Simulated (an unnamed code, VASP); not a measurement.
One calculation of MgCdO, two programs

```
Mg Cd O
1.0
     3.16902    0.00000    0.00000
     0.00000    3.40777    0.00000
     0.00000    0.00000    4.84590
Mg Cd O
1 1 1
Direct
  0.00000 0.50000 0.40692
  0.50000 0.00000 0.95980
  0.50000 0.50000 0.63328
```

Change from the starting cell: the structure that the rattled cell fell into.

Alike in both runs: task single point; functional PBE; k mesh 6 × 6 × 4; occupations gaussian, width 0.1 eV; no spin polarisation.

|  | VASP | unnamed code |
| --- | --- | --- |
| version | VASP 6.6.1 | unnamed code |
| potentials or method | VASP PAW PBE potentials, release 64 (Mg, Cd, O) | scalar-relativistic, plane waves, PAW |
| plane-wave cutoff (eV) | 520 | 420 |
| valence electrons in the cell | 20 | 36 |

The unnamed code gave:

| Item | Value |
| --- | --- |
| gap on the k mesh at the Fermi level (eV) | none |
| pressure (GPa) | 0.1 |
| largest component of the traceless stress (GPa) | 0.28 |
| rms of the force components (eV/Å) | 0.002 |

Task: What did VASP give for the same quantities?

Result: gap on the k mesh at the Fermi level (eV): none; pressure (GPa): 0.2; largest component of the traceless stress (GPa): 0.16; rms of the force components (eV/Å): 0.031.

Atom by atom the forces differ by 0.029 eV/Å (rms over components). A gap of «none» marks a metal or a gap that the smearing closes. With one functional, cell and mesh, what is left measures potentials, basis and numerics. The two sets of potentials don't hold the same shells in valence.

Cost of the runs:

- unnamed code: 3.1 s of wall time on 1 thread of an Intel Xeon 6975P-C (Granite Rapids), started by `dft run input.yaml --threads 1 --pin off --max-ram 2560MiB --backend cpu --events-out ev --progress --plain --runs-dir out`.

Each time is that of a single run on a shared host, so it is rough. A run may also have computed things that aren't shown. The unnamed code was a development build. These times show the scale of the cost.
